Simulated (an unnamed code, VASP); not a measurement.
One calculation of GaSi, two programs

The input INCAR:

```
  PREC = Accurate
  ENCUT = 600
  EDIFF = 1E-6
  ISMEAR = 0
  SIGMA = 0.1
  LREAL = F
  LASPH = T
  NELM = 60
  ALGO = Normal
  ISIF = 3
  LWAVE = F
  LCHARG = F
  GGA = PE
  IBRION = 2
  NSW = 90
  EDIFFG = -0.04
```

Contents of KPOINTS:

```
regular mesh
0
Gamma
  6 6 6
```

File POSCAR:

```
GaSi
1.0
    0.0000000000      2.6271099774      2.6271099774
    2.6271099774      0.0000000000      2.6271099774
    2.6271099774      2.6271099774      0.0000000000
Ga Si
1 1
Direct
    0.0000000000      0.0000000000      0.0000000000
    0.7500000000      0.7500000000      0.7500000000
```

Input for the unnamed code:

```yaml
crystal:
  lattice:
    - [0.0, 2.6271099774, 2.6271099774]
    - [2.6271099774, 0.0, 2.6271099774]
    - [2.6271099774, 2.6271099774, 0.0]
  atoms:
    - { symbol: Ga, position: [0.0, 0.0, 0.0] }
    - { symbol: Si, position: [0.75, 0.75, 0.75] }
basis:
  ecutwfc: 420
kpoints:
  mp_grid: { grid: [6, 6, 6] }
hamiltonian:
  xc: pbe
scf:
  occupations: { method: gaussian, width: 0.1 }
  lower_state_search: "off"
output:
  forces: true
  stress: true
  eigenvalues: true
relax:
  adjacent_minimum: "off"
  f_tol: 0.04
  max_steps: 70
  cell: { stress_tol: 0.4 }
```

Alike in both runs: task relaxation of cell and atoms; functional PBE; k mesh 6 × 6 × 6; occupations gaussian, width 0.1 eV; no spin polarisation.

|  | VASP | unnamed code |
| --- | --- | --- |
| version | VASP 6.6.1 | unnamed code |
| potentials or method | VASP PAW PBE potentials, release 64 (Ga_d, Si) | scalar-relativistic, plane waves, PAW |
| plane-wave cutoff (eV) | 600 | 420 |
| valence electrons in the cell | 17 | 17 |

```tsv
	VASP	unnamed code	unnamed code less VASP
gap on the k mesh at the Fermi level, each at its own relaxed structure (eV)	none	none	-
relaxed volume (Å³/atom)	22.68	22.57	-0.108
relaxed cell length with the largest relative difference (Å)	4.003	3.997	-0.0064
energy change over the relaxation (meV/atom)	-247	-247	-0.2
```

A gap of «none» marks a metal or a gap that the smearing closes.

Caveats: the volume moved by over 15 % (VASP).

Cost of the runs:

- unnamed code: 6.6 s of wall time on 1 thread of an Arm Neoverse V1, started by `dft run input.yaml --threads 1 --pin off --max-ram 2560MiB --backend cpu --events-out ev --progress --plain --runs-dir out`.

Each time is that of a single run on a host shared with other jobs, which can slow it. The unnamed code's time covers its whole relaxation, of 5 steps. The unnamed code was a development build. These times show the scale of the cost.
